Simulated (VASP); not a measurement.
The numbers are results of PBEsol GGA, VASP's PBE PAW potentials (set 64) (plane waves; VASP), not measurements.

A VASP calculation is set up with these files.

**INCAR**
```
# general
SYSTEM   =  Tb(SiRu)2
PREC     =  Accurate
ENCUT    =  300
LREAL    =  .FALSE.
LASPH    =  .TRUE.   # aspherical one-centre terms

# electronic loop
EDIFF    =  1E-6
NELM     =  100   # most electronic steps
ALGO     =  Normal   # blocked Davidson
LMAXMIX  =  6   # l cut-off of mixed one-centre charges

# smearing
ISMEAR   =  0
SIGMA    =  0.1

# functional
GGA      =  PS   # PBEsol

# spin
ISPIN    =  2
MAGMOM   =  0.0 0.0 6.0 0.0 0.0

# ions
ISIF     =  2   # forces and stress, cell fixed

# output
LWAVE    =  .FALSE.
LCHARG   =  .FALSE.
LORBIT   =  11
```

**KPOINTS_OPT**
```
k-points along high-symmetry lines
6
Line-mode
Reciprocal
  0.000000   0.000000   0.000000 ! GAMMA
  0.000000   0.000000   0.500000 ! X

  0.000000   0.000000   0.500000 ! X
  0.250000   0.250000   0.250000 ! P

  0.250000   0.250000   0.250000 ! P
  0.000000   0.500000   0.000000 ! N

  0.000000   0.500000   0.000000 ! N
  0.000000   0.000000   0.000000 ! GAMMA

  0.000000   0.000000   0.000000 ! GAMMA
  0.500000   0.500000  -0.500000 ! M

  0.500000   0.500000  -0.500000 ! M
  0.297005   0.702995  -0.297005 ! S

 -0.297005   0.297005   0.297005 ! S_0
  0.000000   0.000000   0.000000 ! GAMMA

  0.000000   0.000000   0.500000 ! X
 -0.094010   0.094010   0.500000 ! R

  0.500000   0.500000  -0.094010 ! G
  0.500000   0.500000  -0.500000 ! M
```

POSCAR:
```
Tb(SiRu)2
1.0
 -2.0635870000   2.0635870000   4.7590480000
  2.0635870000  -2.0635870000   4.7590480000
  2.0635870000   2.0635870000  -4.7590480000
Ru Tb Si
2 1 2
Cartesian
  0.0000000000   2.0635870000   2.3795240000
  2.0635870000   0.0000000000   2.3795240000
  0.0000000000   0.0000000000   0.0000000000
  0.0000000000  -0.0000000000   3.5312136160
  0.0000000000  -0.0000000000   5.9868823840
```

**KPOINTS**
```
Automatic
0
Gamma
 5 5 5
0 0 0
```

POTCAR, in this order: Ru_pv Tb Si (PBE.64 set). Program: vasp_std.

Task: What will the output report for the number of irreducible k-points (NKPTS), largest plane-wave count, number of space-group operations, FFT grid (NGX, NGY, NGZ)?

Result: 
| Property | Value |
|---|---|
| number of irreducible k-points (NKPTS) | 18 |
| largest plane-wave count | 965 |
| number of space-group operations | 16 |
| FFT grid (NGX, NGY, NGZ) | 32 × 32 × 32 |

The structure comes from a measured Ru2TbSi2 entry of the Crystallography Open Database, whose conditions weren't checked. The cell was not relaxed at this level. The k-mesh is coarse (spacing up to 0.43 per Å, 2π included), which matters for energies and forces, not for the setup counts above.
